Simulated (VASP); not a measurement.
# YNiC2 with rev-vdW-DF2 + U: from relaxation to properties, part 2 of 11

What structure and properties does rev-vdW-DF2 + U give YNiC2, and how near are they to the measured ones? The start is a computed cell from the Materials Project.

VASP 6.6.1, plane waves and PAW; the level of theory is named at each step.

Still holding for the runs below: The k-mesh is coarse for a metal. A U on the itinerant d states of such a compound is hard to justify; it moves the bands at the Fermi level.

So far. Step 2 (Magnetic order: ferromagnetic): The moments fall under 0.1 μB, and the mesh shows no gap.

### Step 3. Magnetic order: antiferromagnetic, q = (0, 0, 1/2)

This step: rev-vdW-DF2, DFT+U (Ni d 5 eV), spin-polarised from an antiferromagnetic start; plane waves and PAW (Y_sv, Ni, C) (VASP 6.6.1).

System of this step: YNiC2. It takes space group Amm2 (No. 38, orthorhombic). Conventional cell: a = 3.611 Å, b = 4.486 Å, c = 5.982 Å, α = 90.00°, β = 90.00°, γ = 90.00°. Nearest to Y lie 8 C at 2.64 to 2.67 Å and 6 Ni at 2.95 Å. Nearest to Ni lie 4 C at 1.93 to 1.98 Å and 6 Y at 2.95 Å. Nearest to C lie 1 C at 1.37 Å and 2 Ni at 1.93 to 1.98 Å and 4 Y at 2.64 to 2.67 Å. C has 1 C at 1.37 Å and 2 Ni at 1.93 to 1.98 Å and 4 Y at 2.64 to 2.67 Å nearest. Farther neighbours are not listed.

Next, a pattern with opposite moments, which needs a doubled cell; q is given in the reciprocal vectors of the primitive cell.

INCAR reads:

```
SYSTEM = YNiC2
PREC = Accurate
ENCUT = 520
EDIFF = 1E-06
NELM = 100
ISMEAR = 0
SIGMA = 0.05
LREAL = .FALSE.
ALGO = Normal
GGA = MK
AGGAC = 0
LUSE_VDW = .TRUE.
PARAM1 = 0.1234
PARAM2 = 0.711357
ZAB_VDW = -1.8867
LASPH = .TRUE.
NBANDS = 41
ISPIN = 2
MAGMOM = 0 0 1 -1 0 0 0 0
LDAU = .TRUE.
LDAUTYPE = 2
LDAUL = -1 2 -1
LDAUU = 0 5 0
LDAUJ = 0 0 0
LDAUPRINT = 1
LMAXMIX = 4
LORBIT = 11
LWAVE = .FALSE.
LCHARG = .FALSE.
KPAR = 8
ISIF = 2
```

POSCAR reads:

```
YNiC2
1.0
    3.6105177600      0.0000000000      0.0000000000
    0.0000000000      2.2427958100      2.9912346600
    0.0000000000     -4.4855916200      5.9824693200
Y Ni C
2 2 4
Direct
    0.0000000000      0.0031364700      0.0015682350
    0.0000000000      0.0031364700      0.5015682350
    0.5000000000      0.6134320900      0.3067160450
    0.5000000000      0.6134320900      0.8067160450
    0.5000000000      0.4558403800      0.0752955300
    0.5000000000      0.4558403800      0.5752955300
    0.5000000000      0.1505910600      0.2279201900
    0.5000000000      0.1505910600      0.7279201900
```

KPOINTS reads:

```
Automatic mesh
0
Gamma
6 6 3
0 0 0
```

PAW data sets: Y_sv, Ni and C (PBE family, release 64).

The run is started by

```console
mpirun -np 8 vasp_std
```

The log of the run:

```text
[banner, memory and clock lines left out]
running    8 mpi-ranks, on    1 nodes
 distrk:  each k-point on    1 cores,    8 groups
 distr:  one band on    1 cores,    1 groups

 POSCAR found type information on POSCAR Y NiC
 POSCAR found :  3 types and       8 ions
 [... a notice as in an earlier step ...]

 [... a notice as in an earlier step ...]

 [... a notice as in an earlier step ...]

 LDA part: xc-table for (Slater+PW92), standard interpolation
|                                                                             |
|           W    W    AA    RRRRR   N    N  II  N    N   GGGG   !!!           |
|           W    W   A  A   R    R  NN   N  II  NN   N  G    G  !!!           |
|           W    W  A    A  R    R  N N  N  II  N N  N  G       !!!           |
|           W WW W  AAAAAA  RRRRR   N  N N  II  N  N N  G  GGG   !            |
|           WW  WW  A    A  R   R   N   NN  II  N   NN  G    G                |
|           W    W  A    A  R    R  N    N  II  N    N   GGGG   !!!           |
|                                                                             |
|     Your reciprocal lattice and k-lattice belong to different lattice       |
|     classes:                                                                |
|                                                                             |
|        The reciprocal lattice is simple monoclinic,                         |
|        whereas your k-lattice is base centered orthorhombic.                |
|                                                                             |
|     Results are often still useful ...                                      |
|                                                                             |

 POSCAR, INCAR and KPOINTS ok, starting setup
 FFT: planning ... GRIDC
 FFT: planning ... GRID_SOFT
 FFT: planning ... GRID
 WAVECAR not read
 entering main loop
       N       E                     dE             d eps       ncg     rms          rms(c)
DAV:   1     0.485905300707E+03    0.48591E+03   -0.27046E+04  6560   0.159E+03
DAV:   2     0.527883752612E+01   -0.48063E+03   -0.45510E+03  6707   0.401E+02
DAV:   3    -0.508252600945E+02   -0.56104E+02   -0.54134E+02  8476   0.135E+02
DAV:   4    -0.543807193008E+02   -0.35555E+01   -0.35178E+01  9405   0.297E+01
DAV:   5    -0.545710749814E+02   -0.19036E+00   -0.19016E+00  9800   0.628E+00    0.474E+01
DAV:   6    -0.537547656013E+02    0.81631E+00   -0.88696E+01  9225   0.117E+02    0.386E+01
DAV:   7    -0.456883674441E+02    0.80664E+01   -0.48092E+01  8775   0.111E+02    0.293E+01
DAV:   8    -0.457953824402E+02   -0.10701E+00   -0.87810E+00 10404   0.156E+01    0.194E+01
DAV:   9    -0.455319983365E+02    0.26338E+00   -0.20757E+00  8791   0.186E+01    0.548E+00
DAV:  10    -0.455520352795E+02   -0.20037E-01   -0.45746E-01  9295   0.934E+00    0.286E+00
DAV:  11    -0.455564364124E+02   -0.44011E-02   -0.47285E-02  9894   0.147E+00    0.159E+00
DAV:  12    -0.455550092175E+02    0.14272E-02   -0.24480E-02  7844   0.205E+00    0.519E-01
DAV:  13    -0.455549903459E+02    0.18872E-04   -0.36538E-03  9896   0.556E-01    0.285E-01
DAV:  14    -0.455550283913E+02   -0.38045E-04   -0.36230E-04  9570   0.154E-01    0.137E-01
DAV:  15    -0.455550302843E+02   -0.18930E-05   -0.65328E-05  9712   0.861E-02    0.363E-02
DAV:  16    -0.455550374941E+02   -0.72098E-05   -0.23559E-05  9080   0.404E-02    0.132E-02
DAV:  17    -0.455550384777E+02   -0.98354E-06   -0.33230E-06  6760   0.157E-02
   1 F= -.45555038E+02 E0= -.45552791E+02  d E =-.449462E-02  mag=    -0.0000
```

It took 2.8 min on 8 MPI ranks of AMD EPYC 7R43, shared host; peak memory 5.2 GiB; 22 min of CPU time.

From OUTCAR (step 3):

```text
  LATTYP: Found a simple monoclinic cell.
 ALAT       =     3.7386652480
 B/A-ratio  =     0.9657237331
 C/A-ratio  =     1.9695086736
 COS(beta)  =    -0.2231430679

 Subroutine GETGRP returns: Found  2 space group operations
 (whereof  2 operations were pure point group operations)

The static configuration has the point symmetry C_1h.

 Found     40 irreducible k-points:

   k-points           NKPTS =     40   k-points in BZ     NKDIM =     40   number of bands    NBANDS=     41

   dimension x,y,z NGX =    28 NGY =   28 NGZ =   56
   dimension x,y,z NGXF=    56 NGYF=   56 NGZF=  112

   ENCUT  =  520.0 eV  38.22 Ry    6.18 a.u.   6.71  6.95 13.90*2*pi/ulx,y,z

   NELECT =      58.0000    total number of electrons

atom =   3  type =  2  l = 2

 onsite density matrix

spin component  1

  0.8868  0.0000 -0.0000 -0.0000 -0.0000
  0.0000  0.7599  0.0000  0.0000  0.0000
 -0.0000  0.0000  0.8995  0.0000  0.0188
 -0.0000  0.0000  0.0000  0.9346 -0.0000
 -0.0000  0.0000  0.0188 -0.0000  0.8913

spin component  2

  0.8868  0.0000 -0.0000 -0.0000 -0.0000
  0.0000  0.7600  0.0000  0.0000 -0.0000
 -0.0000  0.0000  0.8995  0.0000  0.0188
 -0.0000  0.0000  0.0000  0.9346 -0.0000
 -0.0000 -0.0000  0.0188 -0.0000  0.8914

 occupancies and eigenvectors

  o =  0.7599  v = -0.0000  1.0000 -0.0001  0.0000 -0.0001  0.0000  0.0000  0.0000  0.0000  0.0000      0.0000  0.0000  0.0000  0.0000  0.0000  0.0000  0.0000  0.0000  0.0000  0.0000
  o =  0.7600  v =  0.0000  0.0000  0.0000  0.0000  0.0000 -0.0000  1.0000 -0.0002  0.0000  0.0000      0.0000  0.0000  0.0000  0.0000  0.0000  0.0000  0.0000  0.0000  0.0000  0.0000
  o =  0.8762  v = -0.0000  0.0000  0.6282 -0.0000 -0.7781  0.0000  0.0000  0.0000  0.0000  0.0000      0.0000  0.0000  0.0000  0.0000  0.0000  0.0000  0.0000  0.0000  0.0000  0.0000
  o =  0.8762  v =  0.0000  0.0000  0.0000  0.0000  0.0000 -0.0000  0.0001  0.6281  0.0000 -0.7781      0.0000  0.0000  0.0000  0.0000  0.0000  0.0000  0.0000  0.0000  0.0000  0.0000
  o =  0.8868  v =  1.0000  0.0000  0.0000  0.0000 -0.0000  0.0000  0.0000  0.0000  0.0000  0.0000      0.0000  0.0000  0.0000  0.0000  0.0000  0.0000  0.0000  0.0000  0.0000  0.0000
  o =  0.8868  v =  0.0000  0.0000  0.0000  0.0000  0.0000  1.0000  0.0000  0.0000  0.0000 -0.0000      0.0000  0.0000  0.0000  0.0000  0.0000  0.0000  0.0000  0.0000  0.0000  0.0000
  o =  0.9146  v =  0.0000 -0.0001 -0.7781  0.0000 -0.6282  0.0000  0.0000  0.0000  0.0000  0.0000      0.0000  0.0000  0.0000  0.0000  0.0000  0.0000  0.0000  0.0000  0.0000  0.0000
  o =  0.9147  v =  0.0000  0.0000  0.0000  0.0000  0.0000  0.0000 -0.0001 -0.7781  0.0000 -0.6281      0.0000  0.0000  0.0000  0.0000  0.0000  0.0000  0.0000  0.0000  0.0000  0.0000
  o =  0.9346  v = -0.0000 -0.0000  0.0000  1.0000  0.0000  0.0000  0.0000  0.0000  0.0000  0.0000      0.0000  0.0000  0.0000  0.0000  0.0000  0.0000  0.0000  0.0000  0.0000  0.0000
  o =  0.9346  v =  0.0000  0.0000  0.0000  0.0000  0.0000 -0.0000 -0.0000  0.0000  1.0000  0.0000      0.0000  0.0000  0.0000  0.0000  0.0000  0.0000  0.0000  0.0000  0.0000  0.0000

atom =   4  type =  2  l = 2

 onsite density matrix

spin component  1

spin component  2

 occupancies and eigenvectors

  o =  0.7599  v =  0.0000  0.0000  0.0000  0.0000  0.0000 -0.0000  1.0000 -0.0001  0.0000 -0.0001      0.0000  0.0000  0.0000  0.0000  0.0000  0.0000  0.0000  0.0000  0.0000  0.0000
  o =  0.7600  v = -0.0000  1.0000 -0.0002  0.0000  0.0000  0.0000  0.0000  0.0000  0.0000  0.0000      0.0000  0.0000  0.0000  0.0000  0.0000  0.0000  0.0000  0.0000  0.0000  0.0000
  o =  0.8762  v =  0.0000  0.0000  0.0000  0.0000  0.0000 -0.0000  0.0000  0.6282  0.0000 -0.7781      0.0000  0.0000  0.0000  0.0000  0.0000  0.0000  0.0000  0.0000  0.0000  0.0000
  o =  0.8762  v = -0.0000  0.0001  0.6281 -0.0000 -0.7781  0.0000  0.0000  0.0000  0.0000  0.0000      0.0000  0.0000  0.0000  0.0000  0.0000  0.0000  0.0000  0.0000  0.0000  0.0000
  o =  0.8868  v =  0.0000  0.0000  0.0000  0.0000  0.0000  1.0000  0.0000  0.0000  0.0000 -0.0000      0.0000  0.0000  0.0000  0.0000  0.0000  0.0000  0.0000  0.0000  0.0000  0.0000
  o =  0.8868  v =  1.0000  0.0000  0.0000  0.0000 -0.0000  0.0000  0.0000  0.0000  0.0000  0.0000      0.0000  0.0000  0.0000  0.0000  0.0000  0.0000  0.0000  0.0000  0.0000  0.0000
  o =  0.9146  v =  0.0000  0.0000  0.0000  0.0000  0.0000  0.0000 -0.0001 -0.7781  0.0000 -0.6282      0.0000  0.0000  0.0000  0.0000  0.0000  0.0000  0.0000  0.0000  0.0000  0.0000
  o =  0.9147  v =  0.0000 -0.0001 -0.7781 -0.0000 -0.6281  0.0000  0.0000  0.0000  0.0000  0.0000      0.0000  0.0000  0.0000  0.0000  0.0000  0.0000  0.0000  0.0000  0.0000  0.0000
  o =  0.9346  v =  0.0000  0.0000  0.0000  0.0000  0.0000 -0.0000 -0.0000  0.0000  1.0000  0.0000      0.0000  0.0000  0.0000  0.0000  0.0000  0.0000  0.0000  0.0000  0.0000  0.0000
  o =  0.9346  v = -0.0000 -0.0000  0.0000  1.0000  0.0000  0.0000  0.0000  0.0000  0.0000  0.0000      0.0000  0.0000  0.0000  0.0000  0.0000  0.0000  0.0000  0.0000  0.0000  0.0000

 E-fermi :   6.6571

 spin component 1
 k-point     1 :       0.0000    0.0000    0.0000
  band No.  band energies     occupation
    ...
     24       3.5376      1.00000
     25       4.1790      1.00000
     26       4.7709      1.00000
     27       4.8904      1.00000
     28       5.1273      1.00000
     29       6.8347      0.00000
     30       6.9974      0.00000
     31       7.2310      0.00000
     32       7.9500      0.00000
     33       8.6029      0.00000
    ...

 k-point     2 :       0.1667    0.0000    0.0000
  band No.  band energies     occupation
    ...
     25       4.1021      1.00000
     26       4.5581      1.00000
     27       4.9863      1.00000
     28       5.2532      1.00000
     29       6.4924      1.00000
     30       6.9025      0.00000
     31       7.4708      0.00000
     32       7.8444      0.00000
     33       8.0676      0.00000
     34       9.2340      0.00000
    ...

 k-point     3 :       0.3333    0.0000    0.0000
  band No.  band energies     occupation
    ...
     26       4.3095      1.00000
     27       5.0601      1.00000
     28       5.5112      1.00000
     29       5.8403      1.00000
     30       6.3322      1.00000
     31       6.8946      0.00000
     32       8.2701      0.00000
     33       8.5997      0.00000
     34       9.4653      0.00000
     35       9.6942      0.00000
    ...

 k-point     4 :       0.5000    0.0000    0.0000
  band No.  band energies     occupation
    ...
     26       4.3007      1.00000
     27       5.0788      1.00000
     28       5.4258      1.00000
     29       5.6441      1.00000
     30       5.8491      1.00000
     31       6.7455      0.00623
     32       8.5171      0.00000
     33       9.1943      0.00000
     34       9.4414      0.00000
     35      10.3490      0.00000
    ...

Total vdW correction in eV:      7.8824234

  Total       -2.8530634     -1.6233794     -2.2529973      0.0000000      0.0001333      0.0000000
  in kB      -47.1793887    -26.8448461    -37.2564576      0.0000000      0.0022041      0.0000000
  external PRESSURE =     -37.0935641 kB  Pullay stress =       0.0000000 kB

  energy-cutoff  :      520.00
  volume of cell :       96.89
      direct lattice vectors                 reciprocal lattice vectors
     3.610517760  0.000000000  0.000000000     0.276968586  0.000000000  0.000000000
     0.000000000  2.242795810  2.991234660     0.000000000  0.222936033  0.167155057
     0.000000000 -4.485591620  5.982469320     0.000000000 -0.111468016  0.083577528

 POSITION                                       TOTAL-FORCE (eV/Angst)
 -----------------------------------------------------------------------------------
      0.00000      0.00000      0.01876        -0.000000     -0.000016     -0.029647
      0.00000     -2.24280      3.01000        -0.000000     -0.000016     -0.029647
      1.80526      0.00000      3.66984        -0.000000      0.000034     -0.228925
      1.80526     -2.24280      6.66107        -0.000000      0.000034     -0.228925
      1.80526      0.68461      1.81398        -0.000000     -0.019337      0.129316
      1.80526     -1.55818      4.80521        -0.000000     -0.019337      0.129316
      1.80526     -0.68461      1.81398        -0.000000      0.019319      0.129257
      1.80526     -2.92741      4.80521         0.000000      0.019319      0.129257
 -----------------------------------------------------------------------------------
    total drift:                                0.000000     -0.000042      0.000175

  FREE ENERGIE OF THE ION-ELECTRON SYSTEM (eV)
  ---------------------------------------------------
  free  energy   TOTEN  =       -45.5550384777 eV

  energy  without entropy=      -45.5505438599  energy(sigma->0) =      -45.55279117

Total vdW correction in eV:      7.8825038

 total charge
# of ion       s       p       d       f       tot
--------------------------------------------------
    1        2.169   6.405   1.021   0.066   9.661
    2        2.169   6.405   1.021   0.066   9.661
    3        0.509   0.691   8.705   0.000   9.905
    4        0.509   0.691   8.705   0.000   9.905
    5        0.870   1.593   0.000   0.000   2.463
    6        0.870   1.593   0.000   0.000   2.463
    7        0.870   1.593   0.000   0.000   2.463
    8        0.870   1.593   0.000   0.000   2.463
--------------------------------------------------
tot          8.837  20.563  19.451   0.133  48.984

 magnetization (x)
# of ion       s       p       d       f       tot
--------------------------------------------------
    1       -0.000   0.000   0.000   0.000   0.000
    2        0.000  -0.000  -0.000  -0.000  -0.000
    3       -0.000  -0.000  -0.000   0.000  -0.000
    4        0.000   0.000   0.000   0.000   0.000
    5        0.000   0.000   0.000   0.000   0.000
    6       -0.000  -0.000   0.000   0.000  -0.000
    7        0.000   0.000   0.000   0.000   0.000
    8       -0.000  -0.000   0.000   0.000  -0.000
--------------------------------------------------
tot          0.000   0.000   0.000   0.000   0.000

[... 6 further parts left out ...]
```

Numbers from this step:

| Quantity | Value |
| --- | --- |
| SCF cycles | 17 |
| electrons | 58 |
| bands | 41 |
| irreducible k-points | 40 |
| symmetry operations | 2 |
| free energy (TOTEN) | -45.56 eV |
| energy at zero smearing | -45.55 eV |
| pressure | -3.709 GPa |

The spin moment in the PAW sphere vanishes on all atoms.

Force by atom:

```csv
atom,x (eV/Å),y (eV/Å),z (eV/Å),size
Y1,0.000,0.000,-0.030,0.030
Y2,0.000,0.000,-0.030,0.030
Ni3,0.000,0.000,-0.229,0.229
Ni4,0.000,0.000,-0.229,0.229
C5,0.000,-0.019,0.129,0.131
C6,0.000,-0.019,0.129,0.131
C7,0.000,0.019,0.129,0.131
C8,0.000,0.019,0.129,0.131
```

The energy lies -0.0 meV an atom from the first pattern, a difference of sampling, since both runs hold the same state. The moments fall under 0.1 μB, and the mesh shows no gap.

[end of part 2 of 11]

[Lines on the potential files, build, host, timing and source positions are cut from VASP's logs without a mark.]

[Logs are printed without paths, hosts, clocks, repeated set-up lines and the standing remarks that a program may print on its own settings, such as how far it seeks lower states.]

[Hosts, paths, dates, database ids (printed as entryN), source tags and the programs' standing remarks are cut or masked in the printed files.]

[A measured line is paired with the nearest computed mode of its activity, which favours agreement.]

[In band tables of VASP the shares of atoms and orbitals are scaled to a sum of 1 inside the atoms' spheres.]
